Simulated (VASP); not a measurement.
A convergence study with VASP on MnS (rock salt, AFM-II order): one setting is varied, all else stays as given below, so the limit is that of these other settings.

```yaml
crystal:
  lattice:
    - [5.22000, 2.61000, 2.61000]
    - [2.61000, 5.22000, 2.61000]
    - [2.61000, 2.61000, 5.22000]
  atoms:
    - { symbol: Mn, position: [0.00000, 0.00000, 0.00000], spin: 5.0 }
    - { symbol: Mn, position: [0.50000, 0.50000, 0.50000], spin: -5.0 }
    - { symbol: S, position: [0.25000, 0.25000, 0.25000] }
    - { symbol: S, position: [0.75000, 0.75000, 0.75000] }
```

The numbers are results of PBE GGA, VASP's PBE PAW potentials (set 64) (plane waves; VASP 6.6.1), not measurements. The tightest run used: 550 eV cut-off, 12×12×12 Γ-centred mesh, Gaussian smearing of 0.050 eV, potentials Mn_pv S.

The reference is 12×12×12 mesh, which took about 20 core-minutes. Times come from single runs on busy shared machines, so they are rough: good to a factor of about 2.

Task: Of the settings 1×1×1 mesh; 2×2×2 mesh; 3×3×3 mesh; 4×4×4 mesh; 5×5×5 mesh; 6×6×6 mesh; 7×7×7 mesh; 8×8×8 mesh; 9×9×9 mesh; 10×10×10 mesh; 11×11×11 mesh; 12×12×12 mesh, which is the lowest that keeps the difference from the reference in the stress, largest component (GPa) within 0.1 from there on, and what does it cost?

Result: 5×5×5 mesh; its cost over the reference is about 1/9.
| setting | difference in the stress, largest component (GPa) | cost over the reference |
|---|---|---|
| 1×1×1 mesh | 5.12 | about 1/60 |
| 2×2×2 mesh | 2.67 | about 1/30 |
| 3×3×3 mesh | 0.53 | about 1/20 |
| 4×4×4 mesh | 0.24 | about 1/10 |
| 5×5×5 mesh | 0.09 | about 1/9 |
| 6×6×6 mesh | 0.04 | about 1/6 |
| 7×7×7 mesh | 0.02 | about 1/4 |
| 8×8×8 mesh | 0.01 | about 1/3 |
| 9×9×9 mesh | 0.00 | about 1/2 |
| 10×10×10 mesh | 0.00 | within a factor of 2 |
| 11×11×11 mesh | 0.00 | within a factor of 2 |
| 12×12×12 mesh | 0.00 | reference |

Left out are rungs that failed or repeat a setting and relaxations that didn't move; long series are thinned to 24 rows.

The compound is MnS in the rock salt, AFM-II order structure. The cell was not relaxed at this level. The spin order is the one that the start imposed; others were not tried in this run.
